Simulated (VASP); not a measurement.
Data:

```yaml
crystal:
  lattice:
    - [2.96405, 0.00000, 0.00000]
    - [-1.48202, 2.56694, 0.00000]
    - [0.00000, 0.00000, 5.57124]
  atoms:
    - { symbol: N, position: [0.00000, 0.00000, 0.00000] }
    - { symbol: N, position: [0.00000, 0.00000, 0.50000] }
    - { symbol: Nb, position: [0.33333, 0.66667, 0.25000] }
    - { symbol: Nb, position: [0.66667, 0.33333, 0.75000] }
```

Computed with SCAN meta-GGA with spin-orbit coupling, VASP's PBE PAW potentials (set 64) (plane waves; VASP). Settings: 520 eV cut-off, 11×11×5 Γ-centred mesh, Gaussian smearing of 0.050 eV, potentials N Nb_sv.

Question: Predict the energy per atom (σ→0), band gap (over mesh and band path) with the smallest direct gap where there is one.

Answer: 
| Property | Result |
|---|---|
| band gap (over mesh and band path) | none (metal, semimetal or under 0.01 eV) |
| energy per atom (σ→0) | -22.637 eV/atom |

Total energies compare only between runs with the same potentials, cut-off and functional.

The structure comes from a measured NbN entry (P6_3/mmc) of the Crystallography Open Database, whose conditions weren't checked. It was relaxed first.
